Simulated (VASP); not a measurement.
A hop in Au (fcc): Au into a Au vacancy, in a supercell of 31 atoms. Nudged elastic band with 3 images between relaxed ends, without a climbing image, so the barrier is a lower bound. All values below come from PBE GGA, VASP's PBE PAW potentials (set 64) (plane waves; VASP). Settings: PREC = Normal, LREAL = Auto, ISYM = 0, 400 eV cut-off, 2×2×2 Monkhorst-Pack mesh, first-order Methfessel-Paxton smearing of 0.10 eV, potentials Au.

First end (POSCAR):

```
Au31
1.0
     8.310599    0.000000    0.000000
     0.000000    8.310599    0.000000
     0.000000    0.000000    8.310599
Au
31
Direct
     0.499083    0.999368    0.999453
     0.747558    0.250796    0.000399
     0.747848    0.999602    0.250855
     0.000318    0.999045    0.001317
     0.251869    0.250527    0.001387
     0.500004    0.500127    0.000143
     0.748408    0.748632    0.999224
     0.251208    0.999918    0.251984
     0.500501    0.253383    0.254533
     0.746195    0.500407    0.254034
     0.499971    0.999933    0.500448
     0.747343    0.252394    0.501253
     0.748870    0.999529    0.749288
     0.999495    0.499355    0.001219
     0.250916    0.748314    0.000260
     0.998774    0.251428    0.251195
     0.254113    0.499237    0.253701
     0.499847    0.746954    0.253093
     0.998885    0.999244    0.499584
     0.251785    0.252004    0.500379
     0.746548    0.746967    0.500411
     0.250116    0.999496    0.748321
     0.499216    0.253250    0.746779
     0.746727    0.499793    0.746825
     0.999872    0.747015    0.251466
     0.000080    0.499367    0.500432
     0.253144    0.746266    0.499625
     0.999881    0.250869    0.750295
     0.252785    0.499046    0.747381
     0.499051    0.745769    0.745984
     0.000326    0.747516    0.748758
```

Last end:

```
Au31
1.0
     8.310599    0.000000    0.000000
     0.000000    8.310599    0.000000
     0.000000    0.000000    8.310599
Au
31
Direct
     0.499326    1.002512    1.002807
     0.745637    0.249626    0.003788
     0.745720    1.003068    0.249902
     0.000022    1.000547    0.002151
     0.253561    0.249647    0.004273
     0.499944    0.496755    0.003200
     0.748762    0.749667    1.001122
     0.253168    1.002762    0.250421
     0.499917    0.496440    0.497593
     0.745528    0.496324    0.250452
     0.499794    1.003462    0.496809
     0.746512    0.249708    0.497200
     0.748832    1.001019    0.750522
     0.999689    0.497907    0.002416
     0.250969    0.749249    0.001551
     0.999403    0.249617    0.250305
     0.254369    0.495634    0.250635
     0.499916    0.750041    0.250210
     0.999131    1.000582    0.498197
     0.252631    0.249565    0.497296
     0.748560    0.749670    0.499126
     0.250198    1.000993    0.749976
     0.499384    0.249547    0.750370
     0.748834    0.498310    0.750324
     0.999773    0.748875    0.250442
    -0.000236    0.497973    0.498794
     0.251144    0.749362    0.498664
     0.999714    0.249333    0.750878
     0.250897    0.498095    0.750659
     0.499453    0.750012    0.749912
     0.000180    0.749247    0.750034
```

### Question
Predict the energy profile and the barrier.

### Answer

```json
[
 {"image": "0", "path length (Å)": "0.00", "E − E(first end) (eV)": "0.000"},
 {"image": "1", "path length (Å)": "0.76", "E − E(first end) (eV)": "0.217"},
 {"image": "2", "path length (Å)": "1.52", "E − E(first end) (eV)": "0.378"},
 {"image": "3", "path length (Å)": "2.28", "E − E(first end) (eV)": "0.209"},
 {"image": "4", "path length (Å)": "3.04", "E − E(first end) (eV)": "-0.001"}
]
```
The highest image is number 2 (counting the first end as 0), 1.52 Å along the path. The barrier is 0.38 eV forward and 0.38 eV back; the ends differ by 0.00 eV.

The cell is a supercell with a defect, built from Au (fcc): Au into a Au vacancy. The run is not spin-polarised, so no state with unpaired spins was tried.
